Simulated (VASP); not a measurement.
These are PBEsol GGA, VASP's PBE PAW potentials (set 64) (plane waves; VASP) values and carry that method's errors.

Input for VASP

### INCAR
```
ALGO = Normal
EDIFF = 1E-7
ENCUT = 480
GGA = PS
ISIF = 2
ISMEAR = 0
LASPH = .TRUE.
LCHARG = .FALSE.
LMAXMIX = 4
LREAL = .FALSE.
LWAVE = .FALSE.
NELM = 100
PREC = Accurate
SIGMA = 0.05
SYSTEM = CdI2
```

File POSCAR:
```
CdI2
1
    2.1107182098    -3.6558714641     0.0000000000
    2.1107182098     3.6558714641     0.0000000000
    0.0000000000     0.0000000000     6.8535894882
Cd I
1 2
Direct
  1.0000000000   0.0000000000   0.0000000000
  0.3333330000   0.6666670000   0.2485938320
  0.6666670000   0.3333330000   0.7514061680
```

KPOINTS:
```
Regular mesh
0
Gamma
  6 6 4
0 0 0
```

POTCAR, in this order: Cd I (PBE.64 set). Program: vasp_std.

Q: What will the output report for the number of irreducible k-points (NKPTS), number of bands (NBANDS), largest plane-wave count, number of space-group operations, FFT grid (NGX, NGY, NGZ)?

A: 
```
Quantity                                      Result
--------------------------------------  ------------
number of irreducible k-points (NKPTS)            24
number of bands (NBANDS)                          17
largest plane-wave count                        2559
number of space-group operations                  12
FFT grid (NGX, NGY, NGZ)                30 × 30 × 50
```

The compound is CdI2 in the 1T layered structure. It was relaxed first.
